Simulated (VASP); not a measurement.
All values below come from PBEsol GGA, VASP's PBE PAW potentials (set 64) (plane waves; VASP 6.6.1).

VASP ran on this input.

KPOINTS:
```
Automatic mesh
0
Gamma
10 10 10
0 0 0
```

**INCAR**
```
SYSTEM  =  MgO
PREC  =  Accurate; ENCUT  =  600; LREAL  =  .FALSE.
LASPH  =  .TRUE.
EDIFF  =  1E-7; NELM  =  100; ALGO  =  Normal
ISMEAR  =  0; SIGMA  =  0.05
GGA  =  PS
ISIF  =  2
LWAVE  =  .FALSE.; LCHARG  =  .FALSE.
```

### POSCAR
```
MgO
1
    0.0000000000     2.1050000000     2.0418500000
    2.0418500000     0.0000000000     2.0418500000
    2.0418500000     2.1050000000     0.0000000000
Mg O
1 1
Direct
  0.0000000000   0.0000000000   0.0000000000
  0.5000000000   0.5000000000   0.5000000000
```

POTCAR, in this order: Mg O (PBE.64 set). Program: vasp_std.

The resulting files:

### OSZICAR
```
       N       E                     dE             d eps       ncg     rms          rms(c)
DAV:   1     0.138945549271E+02    0.13895E+02   -0.53349E+03  1936   0.101E+03
DAV:   2    -0.135482653713E+02   -0.27443E+02   -0.26102E+02  1952   0.147E+02
DAV:   3    -0.138789792316E+02   -0.33071E+00   -0.33071E+00  2176   0.185E+01
DAV:   4    -0.138794586451E+02   -0.47941E-03   -0.47941E-03  2264   0.648E-01
DAV:   5    -0.138794588061E+02   -0.16098E-06   -0.16098E-06  2136   0.903E-03    0.676E+00
DAV:   6    -0.125057617659E+02    0.13737E+01   -0.84203E+00  1632   0.208E+01    0.216E+00
DAV:   7    -0.124817127749E+02    0.24049E-01   -0.29074E-02  1776   0.232E+00    0.127E+00
DAV:   8    -0.124687020642E+02    0.13011E-01   -0.17266E-02  1824   0.207E+00    0.128E-01
DAV:   9    -0.124686458690E+02    0.56195E-04   -0.27496E-04  2376   0.151E-01    0.645E-02
DAV:  10    -0.124686849969E+02   -0.39128E-04   -0.39657E-05  1720   0.741E-02    0.335E-03
DAV:  11    -0.124686848778E+02    0.11910E-06   -0.13579E-06  2280   0.902E-03    0.145E-03
DAV:  12    -0.124686849574E+02   -0.79605E-07   -0.33863E-08  1144   0.232E-03
   1 F= -.12468685E+02 E0= -.12468685E+02  d E =-.264347E-16
```

### OUTCAR
```
------------------------ aborting loop because EDIFF is reached ----------------------------------------
  FORCE on cell =-STRESS in cart. coord.  units (eV):
  Direction    XX          YY          ZZ          XY          YZ          ZX
  --------------------------------------------------------------------------------------
  Total        1.5365366      0.6134118      1.5365366     -0.0000000      0.0000000      0.0000000
  in kB      140.2567377     55.9928950    140.2567377     -0.0000000      0.0000000      0.0000000
  external PRESSURE =     112.1687901 kB  Pullay stress =       0.0000000 kB
  volume of cell :       17.55
      direct lattice vectors                 reciprocal lattice vectors
     0.000000000  2.105000000  2.041850000    -0.244875970  0.237529691  0.244875970
     2.041850000  0.000000000  2.041850000     0.244875970 -0.237529691  0.244875970
     2.041850000  2.105000000  0.000000000     0.244875970  0.237529691 -0.244875970
  FREE ENERGIE OF THE ION-ELECTRON SYSTEM (eV)
  ---------------------------------------------------
  free  energy   TOTEN  =       -12.4686849574 eV

  energy  without entropy=      -12.4686849574  energy(sigma->0) =      -12.46868496
```
(Selected blocks of OUTCAR.)

### OUTCAR
```
 val. band max:        3.5839957561   @ k =   0.0000   0.0000   0.0000

 cond. band min:       8.8022992146   @ k =   0.0000   0.0000   0.0000


 Fermi energy:         3.8471307373

 k-point     1 :       0.0000    0.0000    0.0000
  band No.  band energies     occupation
      1     -13.9939      2.00000
      2       3.5295      2.00000
      3       3.5295      2.00000
      4       3.5840      2.00000
      5       8.8023      0.00000
      6      19.3114      0.00000
      7      19.6526      0.00000
      8      19.6526      0.00000

 k-point     2 :       0.1000    0.0000    0.0000
  band No.  band energies     occupation
      1     -13.8743      2.00000
      2       2.8708      2.00000
      3       3.4591      2.00000
      4       3.4840      2.00000
      5       9.4283      0.00000
      6      18.2519      0.00000
      7      19.6834      0.00000
      8      19.9244      0.00000

 k-point     3 :       0.2000    0.0000    0.0000
  band No.  band energies     occupation
      1     -13.5434      2.00000
      2       1.4703      2.00000
      3       3.2734      2.00000
      4       3.2804      2.00000
      5      10.6094      0.00000
      6      16.7656      0.00000
      7      20.1938      0.00000
      8      20.5444      0.00000

 k-point     4 :       0.3000    0.0000    0.0000
  band No.  band energies     occupation
      1     -13.0921      2.00000
      2       0.0406      2.00000
      3       3.0281      2.00000
      4       3.0701      2.00000
      5      11.4516      0.00000
      6      16.2268      0.00000
      7      20.3365      0.00000
      8      20.9069      0.00000

 k-point     5 :       0.4000    0.0000    0.0000
  band No.  band energies     occupation
      1     -12.6821      2.00000
      2      -1.0196      2.00000
      3       2.8400      2.00000
      4       2.9075      2.00000
      5      11.6815      0.00000
      6      16.5088      0.00000
      7      20.1480      0.00000
...
```

The compound is MgO in the rock salt structure. This cell was strained or had an atom moved on purpose.
